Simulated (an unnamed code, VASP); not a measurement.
# BW16 (B/W(110)): VASP beside the unnamed code, part 2 of 2

Wanted: the spread between two codes on one cell, functional and k mesh. The cell is taken from a series of runs on this material, whose earlier steps may have relaxed, scaled, displaced or heated it; both programs get it as it stands.

VASP 6.6.1 and the unnamed code.

So far: Set-up; VASP: single point, PBE.

### 3. The unnamed code: single point, PBE

Level of this step: the unnamed code beside VASP: Kohn-Sham DFT, plane waves, PBE (unnamed code).

The unnamed code runs on its PAW jth soft_2 files.

The same cell, functional, mesh and smearing now go to the unnamed code, which takes its cutoff from its data sets.

Contents of input.yaml:

```yaml
crystal:
  lattice:
    - [4.468914857, -3.16, 0.0]
    - [4.468914857, 3.16, 0.0]
    - [0.0, 0.0, 26.6034923763]
  atoms:
    - { symbol: W, position: [0.0, 0.0, 0.3383014483] }
    - { symbol: W, position: [0.25, 0.25, 0.4222925799] }
    - { symbol: W, position: [0.0028882308, -0.0006150263, 0.5052172728] }
    - { symbol: W, position: [0.2611557388, 0.245001944, 0.5860852855] }
    - { symbol: W, position: [0.0, 0.5, 0.3383014483] }
    - { symbol: W, position: [0.25, 0.75, 0.4222925799] }
    - { symbol: W, position: [-0.0028882308, 0.5006150263, 0.5052172728] }
    - { symbol: W, position: [0.2462256762, 0.7526970091, 0.5861155099] }
    - { symbol: W, position: [0.5, 0.0, 0.3383014483] }
    - { symbol: W, position: [0.75, 0.25, 0.4222925799] }
    - { symbol: W, position: [0.5059230246, -0.0034549512, 0.5045663152] }
    - { symbol: W, position: [0.7388442612, 0.254998056, 0.5860852855] }
    - { symbol: W, position: [0.5, 0.5, 0.3383014483] }
    - { symbol: W, position: [0.75, 0.75, 0.4222925799] }
    - { symbol: W, position: [0.4940769754, 0.5034549512, 0.5045663152] }
    - { symbol: W, position: [0.7537743238, 0.7473029909, 0.5861155099] }
    - { symbol: B, position: [0.0, 0.25, 0.6415904424] }
kpoints:
  mp_grid: { grid: [6, 6, 1] }
hamiltonian:
  xc: pbe
  pseudopotentials: { kind: paw, source: jth }
scf:
  occupations: { method: fermi_dirac, width: 0.1 }
  convergence: { dr2_threshold: 1.0e-08 }
efield:
  axis: 3
  dipole_correction: true
  ramp_position: 0.97
  ramp_width: 0.06
output:
  write_potential: true
  write_density: true
  volumetric_format: npy
```

Started as:

```console
dft run input.yaml --threads 4 --pin off --max-ram 6144MiB --backend cpu --events-out ev --progress --plain --runs-dir out
```

Numbers of over 12 decimals in the logs are rounded to 6 here.

Log:

```text
Warning: <dir> the checks of this W dataset prove no rule for summing its radial tables, as where they were carried onto another mesh than they were made on, and Gregory's rule is taken, under which a leading mesh point left out moves its sums only by what lay on the interval it spanned. That does not make them correct, and they differ from Quantum ESPRESSO's on this file; a re-export a fraction of a mesh step off can move them. hamiltonian.pseudopotentials.radial_quadrature: simpson_from_first_knot sums it by `pw.x`'s rule; on a PAW file no value gives `pw.x`'s numbers. What more to know: hamiltonian.pseudopotentials.radial_quadrature, in the input reference
Warning: <dir> the checks of this B dataset prove no rule for summing its radial tables, as where they were carried onto another mesh than they were made on, and Gregory's rule is taken, under which a leading mesh point left out moves its sums only by what lay on the interval it spanned. That does not make them correct, and they differ from Quantum ESPRESSO's on this file; a re-export a fraction of a mesh step off can move them. hamiltonian.pseudopotentials.radial_quadrature: simpson_from_first_knot sums it by `pw.x`'s rule; on a PAW file no value gives `pw.x`'s numbers. What more to know: hamiltonian.pseudopotentials.radial_quadrature, in the input reference
Warning: basis.ecutrho_ratio 4 (ecutrho = 5160 eV, dense FFT grid 72×72×320): the grid does not resolve the core-correction charge of W (measure 0.13 e/Å^2.5); warned from 0.08. The energy and each atom's force then go with where the atoms sit on the grid: [figures from the program's tests cut] If this deck is also warned that a cutoff or its ratio is below what is recommended, mend that before anything below. First try basis.xc_grid, which is 1 on this run (the dense grid itself), where it is not refused (2, then 3). Above 1 the core-correction charge is laid on the exchange–correlation grid, and this warning is never given, whether or not the level is enough: [rest of the remark cut]
Engine: dft, aarch64-unknown-linux-gnu
Pseudopotentials: kind: paw
Pseudopotential: W, paw, valence charge 14, recommended cutoff 1290 eV (normal), W.paw
Pseudopotential: B, paw, valence charge 3, recommended cutoff 630 eV (normal), B.paw
Functional definition: PBE
  parameter kappa = 0.804
  parameter beta = 0.066725
  exchange = pbe_x(kappa = kappa, mu = beta*pi^2/3)
  correlation = pbe_c(beta = beta)
Crystal: 17 atoms, lattice volume = 751.377 Å³
Basis set: ecut = 1290 eV, 78999 PW (Γ)
Bands: 137, of which v1, the nominal top of the filled ones, is band 114 counted from 1 (113 counted from 0)
Symmetry: 2 space group operations
Space group: P2 (ITA 3), of the structure as read, at distance tolerance 9.1e-5 Å
k-points: 20 of 36
Non-local potential: W, projectors of the file, l = 0: 2, l = 1: 2, l = 2: 2
Non-local potential: B, projectors of the file, l = 0: 2, l = 1: 2
PAW form: soft (Blöchl's): semilocal exchange-correlation on the pseudo side does not see the compensation charge
PAW one-centre angular grid: W, 590 points (default); XC on 131 of its mesh's 977 points in the sphere
PAW one-centre angular grid: B, 110 points (default); XC on 64 Gauss nodes
Initial density: superposition of atomic densities (neutral atoms: chi_scale 0, normalization atom)
Initial wavefunctions: pseudopotential atomic-orbital guess
Functional: x = pbe(κ = 0.804, μ = 0.219515), c = pbe(β = 0.066725)
iter 1 solved again at ethr=2.84e-2 eV; its pass at ethr=1.00e-1 eV (dr2=6.44e1 eV) is discarded
SCF iter   1: F=—  HF=-165649.562205 eV  |F-HF|=—  |Δ(HF+E_count)|=         —  Δρ=4.40e-2  dr2=6.71e1  ethr=2.84e-2  p=-0.000 e·Å  D=-8.58e-9 V/Å  ΔV_dip=0.00 eV  dr2_dipole=1.20e1  V_vac-E_F(+/−)=7.17/7.17 eV  ⟨swp⟩=3.2  Hψ=15928  notcnv=0
[...]
WARN: The input density's exchange-correlation potential varies sharply where the density is thin. Do not read a vacuum level from v_tot or v_xc, or from such a field of the output density. On a cell that repeats whose density bears no net charge and no dipole along the vacuum's axis use v_es (v_loc + v_h of the components); under efield.dipole_correction with no amplitude use v_es + v_field, which holds any external [...]
SCF converged after 11 iterations
the last check of whether an eigenvalue changes by more than its tolerance under the output density was not made (no_room)
Free energy (F): -165642.445995 eV
Harris-Foulkes:  -165642.445995 eV  (|F-HF|=1.46e-9)
Internal energy: -165642.087703 eV  (E = F + TS)
E sigma→0 (E₀):  -165642.266849 eV
Entropy (-TS):   -0.358291 eV (-21.076 meV/atom)
Fermi energy:    4.124938 eV
Dipole field:    D = -0.018169 V/Å  (p = -0.075446 e·Å, saw-weighted, corrected)
Work function:   Φ+ = 5.3574 eV   Φ− = 4.8740 eV
Levels:          The Fermi level and band energies are counted from a zero that moves with the ramp; work functions are not
--- Per-component energies (eV) ---
  E_band       = -5407.686548
  E_kinetic    = 3004.426390
  E_local      = -338255.265690  (includes V_loc(G=0)·N_el)
  E_nonlocal   = 4416.160417
  E_hartree    = 166733.759491
  E_xc         = -3356.014032
  E_vxc        = -1871.507028  (∫ρ·V_xc dr)
  E_paw        = -138433.571664  (= ΣΔE_a)
  E_vpaw       = -6165.200010  (= ΣTr[D̂ρ^β])
  E_aug_tail   = -0.000268  (compensation charges beyond the density's cutoff)
  E_efield     = 0.000685  (sawtooth field / dipole correction)
  E_vefield    = -3.810685  (∫n·V_field dr)
  E_ewald      = 140248.416969
  E_smearing   = -0.358291  (= −TS)
  E_closure    = 0.000000  (closes the sum)
  Σ components = -165642.445995   (vs F -165642.445995, Δ=0.00e0)
--- Band table (eV; the first three rows and the last of 20) ---
  k-point 0: bands = [... 110 lower, 4.7563, 4.8211, 4.8653, 4.9499, 5.0602, 5.2337, 5.4286, 5.7845, ... 19 higher]
  k-point 1: bands = [... 110 lower, 4.3231, 4.3545, 4.4042, 4.6056, 5.1083, 5.3099, 5.3997, 5.4610, ... 19 higher]
  k-point 2: bands = [... 110 lower, 3.6638, 3.8114, 4.0447, 4.1272, 4.3777, 4.7087, 4.8849, 4.9885, ... 19 higher]
  k-point 19: bands = [... 110 lower, 3.3512, 3.3594, 3.4862, 3.4955, 3.5739, 3.6401, 3.9828, 4.0293, ... 19 higher]
```

Elapsed: 29 min, on 4 threads of Arm Neoverse N1, shared host.

### 4. Differences

Known differences besides the potentials themselves: the data sets hold 227 valence electrons in the unnamed code (on its PAW jth soft_2 files) and 99 in VASP; the cutoff is 1290 eV in the unnamed code and 520 eV in VASP. Total energies have different zeros and are not compared.

Both answers:

```
                                   quantity  unnamed  VASP  difference
 work function, lower of the two faces (eV)    4.87  4.88       -0.01
work function, higher of the two faces (eV)    5.36  5.37       -0.01
```

Where the cell holds vacuum, a pressure given here is an average over it and none of the material.

### 5. Results

| Quantity | Value |
| --- | --- |
| difference in work function, lower of the two faces (single point, PBE) | -0.011 eV |

The difference in work function, lower of the two faces is -0.011 eV (single point, PBE). The data sets hold unlike numbers of valence electrons (227 in the unnamed code and 99 in VASP), so part of the differences may come from the potentials. How closely two codes agree says nothing of how well the functional describes the real material.

[Lines on the potential files, build, host, timing and source positions are cut from VASP's logs without a mark.]

[Logs are printed without paths, hosts, clocks, repeated set-up lines and the standing remarks that a program may print on its own settings, such as how far it seeks lower states.]

[Hosts, paths, dates, database ids (printed as entryN), source tags and the programs' standing remarks are cut or masked in the printed files.]

[VASP runs that did not converge can be left out without a line of their own.]
